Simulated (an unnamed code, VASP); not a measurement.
**AlN in two plane-wave programs**

One calculation is typed for both programs; each brings its own data sets. How far apart do they land? The cell is taken from a series of runs on this material, whose earlier steps may have relaxed, scaled, displaced or heated it; both programs get it as it stands.

Method: plane waves, with VASP 6.6.1 beside it; PBE, in the unnamed code.

### 1. The structure

The cell holds 4 atoms: 2 Al and 2 N. Cell: a = 3.133 Å, b = 3.133 Å, c = 28.700 Å, α = 90.0°, β = 90.0°, γ = 120.0°. Vacuum lies along c.

As a file:

```xyz
4
Lattice="3.1334 0.0000 0.0000 -1.5667 2.7136 0.0000 0.0000 0.0000 28.7000" Properties=species:S:1:pos:R:3
Al    0.0000    1.8091   13.0161
Al    1.5667    0.9045   15.6404
N     1.5667    0.9045   12.9809
N     0.0000    0.0000   15.7191
```

### 2. VASP: G0W0 gap, PBE

Quasiparticle shifts depend on high empty states and on the cores, so they are the hardest test of two PAW sets.

Lines of VASP's logs that name or quote its potential files are left out.

The run reads the wave functions of an earlier VASP run, which isn't shown here.

INCAR reads:

```
SYSTEM = AlN
PREC = Accurate
ENCUT = 450
ISMEAR = 0
SIGMA = 0.01
LREAL = .FALSE.
GGA = PE
NBANDS = 368
ALGO = EVGW0
NELMGW = 1
ENCUTGW = 75
NOMEGA = 64
PRECFOCK = Fast
NBANDSGW = 16
LWAVE = .FALSE.
LCHARG = .FALSE.
```

POSCAR reads:

```
AlN
1.0
    3.1334358413      0.0000000000      0.0000000000
   -1.5667179207      2.7136350397      0.0000000000
    0.0000000000      0.0000000000     28.7000000000
Al N
2 2
Direct
    0.3333333333      0.6666666667      0.4535236437
    0.6666666667      0.3333333333      0.5449630807
    0.6666666667      0.3333333333      0.4522957328
    0.0000000000      0.0000000000      0.5477042672
```

KPOINTS reads:

```
Automatic mesh
0
Gamma
6 6 1
0 0 0
```

Potentials, in the order of the species: Al_GW and N_GW (PBE family, release 64).

On the command line:

```sh
mpirun -np 8 vasp_std
```

Numbers of over 12 decimals in the logs are rounded to 6 here.

The program printed:

```text
[banner, memory and clock lines left out]
running    8 mpi-ranks, on    1 nodes
 distrk:  each k-point on    8 cores,    1 groups
 distr:  one band on    1 cores,    8 groups

 POSCAR found type information on POSCAR AlN
 POSCAR found :  2 types and       4 ions
|                                                                             |
|           W    W    AA    RRRRR   N    N  II  N    N   GGGG   !!!           |
|           W    W   A  A   R    R  NN   N  II  NN   N  G    G  !!!           |
|           W    W  A    A  R    R  N N  N  II  N N  N  G       !!!           |
|           W WW W  AAAAAA  RRRRR   N  N N  II  N  N N  G  GGG   !            |
|           WW  WW  A    A  R   R   N   NN  II  N   NN  G    G                |
|           W    W  A    A  R    R  N    N  II  N    N   GGGG   !!!           |
|                                                                             |
|     For optimal performance we recommend to set                             |
|       NCORE = 2 up to number-of-cores-per-socket                            |
|     NCORE specifies how many cores store one orbital (NPAR=cpu/NCORE).      |
|     This setting can greatly improve the performance of VASP for DFT.       |
|     The default, NCORE=1 might be grossly inefficient on modern             |
|     multi-core architectures or massively parallel machines. Do your        |
|     Unfortunately you need to use the default for GW and RPA                |
|     calculations (for HF NCORE is supported but not extensively tested      |
|     yet).                                                                   |
|                                                                             |

|                                                                             |
|           W    W    AA    RRRRR   N    N  II  N    N   GGGG   !!!           |
|           W    W   A  A   R    R  NN   N  II  NN   N  G    G  !!!           |
|           W    W  A    A  R    R  N N  N  II  N N  N  G       !!!           |
|           W WW W  AAAAAA  RRRRR   N  N N  II  N  N N  G  GGG   !            |
|           WW  WW  A    A  R   R   N   NN  II  N   NN  G    G                |
|           W    W  A    A  R    R  N    N  II  N    N   GGGG   !!!           |
|                                                                             |
|     The default for ENCUTGWSOFT is different in this version of VASP.       |
|     please manually set ENCUTGWSOFT =75 in the INCAR file.                  |
|                                                                             |

 LDA part: xc-table for (Slater+PW92), standard interpolation
 found WAVECAR, reading the header
 POSCAR, INCAR and KPOINTS ok, starting setup
 FFT: planning ... GRIDC
 FFT: planning ... GRID_SOFT
 FFT: planning ... GRID
 reading WAVECAR
 the WAVECAR file was read successfully
 initial charge from wavefunction

 The Fermi energy was updated, please check that it is located mid-gap
 values below the HOMO (VB) or above the LUMO (CB) will cause erroneous energies
 E-fermi :  -2.1816

 calculate exact exchange contribution
 the WAVEDER file was read successfully
energies w=
    0.000    0.000    0.986    0.000    1.969    0.000    2.948    0.000
    3.921    0.000    4.887    0.000    5.843    0.000    6.789    0.000
    7.723    0.000    8.646    0.000    9.556    0.000   10.455    0.000
   11.341    0.000   12.215    0.000   13.079    0.000   13.932    0.000
   14.776    0.000   15.613    0.000   16.442    0.000   17.266    0.000
   18.086    0.000   18.904    0.000   19.721    0.000   20.539    0.000
   21.359    0.000   22.184    0.000   23.016    0.000   23.856    0.000
   24.707    0.000   25.572    0.000   26.453    0.000   27.353    0.000
   28.275    0.000   29.222    0.000   30.199    0.000   31.209    0.000
   32.256    0.000   33.347    0.000   34.487    0.000   35.682    0.000
   36.941    0.000   38.270    0.000   39.682    0.000   41.187    0.000
   42.799    0.000   44.533    0.000   46.409    0.000   48.450    0.000
   50.683    0.000   53.142    0.000   55.867    0.000   58.910    0.000
   62.334    0.000   66.223    0.000   70.682    0.000   75.852    0.000
   81.921    0.000   89.151    0.000   97.909    0.000  108.737    0.000
  122.459    0.000  140.401    0.000  164.832    0.000  200.000    0.000
 responsefunction array rank=     376
 LDA part: xc-table for (Slater+PW92), standard interpolation

 allocating   8 responsefunctions rank=   376
 shmem allocating  64 responsefunctions rank=   376
 response function shared by NCSHMEM nodes    1
 Doing            8  frequencies on each core in blocks of           64
NQ=   1    0.0000    0.0000    0.0000,
|.........|.........|.........|.........|.........|.........|.........|.........
 performed        289000 updates of chi_q(r,r)
 total number of BLAS operations        288.89 Gflops
NQ=   2    0.1667    0.0000    0.0000,
|.........|.........|.........|.........|.........|.........|.........|.........
 performed        814000 updates of chi_q(r,r)
 total number of BLAS operations        821.49 Gflops
NQ=   3    0.3333    0.0000    0.0000,
|.........|.........|.........|.........|.........|.........|.........|.........
 performed       1339000 updates of chi_q(r,r)
 total number of BLAS operations       1378.31 Gflops
NQ=   4    0.5000    0.0000    0.0000,
|.........|.........|.........|.........|.........|.........|.........|.........
 performed       1758000 updates of chi_q(r,r)
 total number of BLAS operations       1837.55 Gflops
NQ=   5    0.1667    0.1667    0.0000,
|.........|.........|.........|.........|.........|.........|.........|.........
 performed       2318000 updates of chi_q(r,r)
 total number of BLAS operations       2444.95 Gflops
NQ=   6    0.3333    0.1667    0.0000,
|.........|.........|.........|.........|.........|.........|.........|.........
 performed       2949000 updates of chi_q(r,r)
 total number of BLAS operations       3085.01 Gflops
NQ=   7    0.3333    0.3333    0.0000,
|.........|.........|.........|.........|.........|.........|.........|.........
 performed       3297000 updates of chi_q(r,r)
 total number of BLAS operations       3458.66 Gflops
 resolving degeneracies of screened two electron integrals

 calculate QP shifts <psi_nk| G(iteration)W_0 |psi_nk>: iteration 1
 entering main loop
```

OUTCAR, selected parts (step 2):

```text
ion  position               nearest neighbor table
   1  0.333  0.667  0.454-   3 1.81   3 1.81   3 1.81
   2  0.667  0.333  0.545-   4 1.81   4 1.81   4 1.81
   3  0.667  0.333  0.452-   1 1.81   1 1.81   1 1.81
   4  0.000  0.000  0.548-   2 1.81   2 1.81   2 1.81

  LATTYP: Found a hexagonal cell.
 ALAT       =     3.1334358413
 C/A-ratio  =     9.1592748196

 Subroutine GETGRP returns: Found  6 space group operations
 (whereof  6 operations were pure point group operations)

The static configuration has the point symmetry C_3v.

 Found      7 irreducible k-points:

   k-points           NKPTS =      7   k-points in BZ     NKDIM =     36   number of bands    NBANDS=    368

   dimension x,y,z NGX =    24 NGY =   24 NGZ =  200
   dimension x,y,z NGXF=    48 NGYF=   48 NGZF=  400

   ENCUT  =  450.0 eV  33.07 Ry    5.75 a.u.   5.42  5.42 49.64*2*pi/ulx,y,z

   NELECT =      16.0000    total number of electrons

  energy-cutoff  :      450.00
  volume of cell :      244.04
      direct lattice vectors                 reciprocal lattice vectors
     3.133435841  0.000000000  0.000000000     0.319138495  0.184254696  0.000000000
    -1.566717921  2.713635040  0.000000000     0.000000000  0.368509393  0.000000000
     0.000000000  0.000000000 28.700000000     0.000000000  0.000000000  0.034843206

 k-points in reciprocal lattice and weights: Automatic mesh
   0.00000000  0.00000000  0.00000000       0.028
   0.16666667  0.00000000  0.00000000       0.167
   0.33333333  0.00000000  0.00000000       0.167
   0.50000000  0.00000000  0.00000000       0.083
   0.16666667  0.16666667  0.00000000       0.167
   0.33333333  0.16666667  0.00000000       0.333
   0.33333333  0.33333333  0.00000000       0.056

 E-fermi :  -2.1816

 QP shifts <psi_nk| G(iteration)W_0 |psi_nk>: iteration 1
 for sc-GW calculations column KS-energies equals QP-energies in previous step
 and V_xc(KS)=  KS-energies - (<T + V_ion + V_H > + <T+V_H+V_ion>^1  + <V_x>^1)
 k-point   1 :       0.0000    0.0000    0.0000
  band No.  KS-energies  QP-energies   sigma(KS)   V_xc(KS)     V^pw_x(r,r')   Z            occupation Imag(sigma)
    ...
      5      -4.9085      -5.9769     -18.0027     -16.6231     -20.9716       0.7744       2.0000       0.1353
      6      -4.6466      -5.9379     -14.5900     -12.9113     -16.8532       0.7692       2.0000       0.1540
      7      -4.1668      -5.1685     -17.9449     -16.6429     -20.9002       0.7694       2.0000       0.1378
      8      -4.1668      -5.1685     -17.9449     -16.6429     -20.9002       0.7694       2.0000       0.1378
      9      -0.8429       0.1684      -7.4716      -8.6823      -5.1469       0.8353       0.0000      -0.0823
     10       0.9121       1.7095      -5.1914      -6.1175      -3.5008       0.8610       0.0000      -0.0819
     11       1.6384       1.7864      -2.2250      -2.3860      -1.2362       0.9188       0.0000      -0.0490
     12       1.9858       2.0453      -1.7208      -1.7847      -0.8842       0.9317       0.0000      -0.0424
    ...

 k-point   2 :       0.1667    0.0000    0.0000
  band No.  KS-energies  QP-energies   sigma(KS)   V_xc(KS)     V^pw_x(r,r')   Z            occupation Imag(sigma)
    ...
      5      -5.3858      -6.5679     -16.6532     -15.0960     -19.6285       0.7591       2.0000       0.1724
      6      -5.1301      -6.2458     -17.8042     -16.3612     -20.7943       0.7731       2.0000       0.1400
      7      -4.3601      -5.4008     -17.8060     -16.4524     -20.7806       0.7689       2.0000       0.1414
      8      -4.2148      -5.4132     -15.4371     -13.8809     -17.7800       0.7701       2.0000       0.1425
      9       0.0934       1.1345      -7.3109      -8.5589      -5.0792       0.8343       0.0000      -0.0887
     10       1.3881       2.2670      -5.6106      -6.6452      -3.7229       0.8495       0.0000      -0.0920
     11       2.1908       2.3802      -2.4065      -2.6137      -1.3571       0.9145       0.0000      -0.0538
     12       2.5225       2.7186      -2.3932      -2.6071      -1.3799       0.9169       0.0000      -0.0528
    ...

 k-point   3 :       0.3333    0.0000    0.0000
  band No.  KS-energies  QP-energies   sigma(KS)   V_xc(KS)     V^pw_x(r,r')   Z            occupation Imag(sigma)
    ...
      5      -5.7465      -7.0889     -14.9624     -13.1909     -17.6008       0.7577       2.0000       0.1956
      6      -5.5258      -6.7140     -17.5025     -15.9549     -20.5424       0.7678       2.0000       0.1488
      7      -4.7114      -5.8190     -17.5823     -16.1384     -20.6018       0.7671       2.0000       0.1486
      8      -3.7171      -4.8179     -16.1364     -14.7028     -18.5103       0.7678       2.0000       0.1348
      9       1.2290       2.3862      -7.3706      -8.7828      -4.5719       0.8194       0.0000      -0.1109
     10       1.5831       2.7782      -7.6113      -9.0764      -4.7613       0.8158       0.0000      -0.1177
     11       2.7492       3.7818      -6.1229      -7.3697      -3.6480       0.8281       0.0000      -0.1250
     12       3.7899       4.1527      -2.8029      -3.2065      -1.3399       0.8988       0.0000      -0.0737
    ...

 k-point   4 :       0.5000    0.0000    0.0000
  band No.  KS-energies  QP-energies   sigma(KS)   V_xc(KS)     V^pw_x(r,r')   Z            occupation Imag(sigma)
    ...
      5      -5.7045      -6.9199     -17.3828     -15.7924     -20.4483       0.7642       2.0000       0.1529
      6      -4.9026      -6.1202     -15.8676     -14.2790     -18.3479       0.7664       2.0000       0.1530
      7      -4.8723      -6.0013     -17.4896     -16.0072     -20.5315       0.7616       2.0000       0.1518
      8      -3.6901      -4.7876     -16.0811     -14.6460     -18.4706       0.7648       2.0000       0.1392
      9       0.5313       1.6750      -7.6268      -9.0220      -4.6583       0.8197       0.0000      -0.1021
     10       1.8851       3.1010      -7.1162      -8.6015      -4.0640       0.8186       0.0000      -0.1211
     11       3.2622       4.5892      -7.6371      -9.2611      -4.4140       0.8172       0.0000      -0.1351
     12       3.5064       4.6845      -6.6275      -8.0746      -3.4953       0.8142       0.0000      -0.1438
    ...

[... 3 further parts left out ...]
```

(Part 1 of 2 ends here.)

[Lines on the potential files, build, host, timing and source positions are cut from VASP's logs without a mark.]

[Logs are printed without paths, hosts, clocks, repeated set-up lines and the standing remarks that a program may print on its own settings, such as how far it seeks lower states.]

[Hosts, paths, dates, database ids (printed as entryN), source tags and the programs' standing remarks are cut or masked in the printed files.]

[VASP runs that did not converge can be left out without a line of their own.]
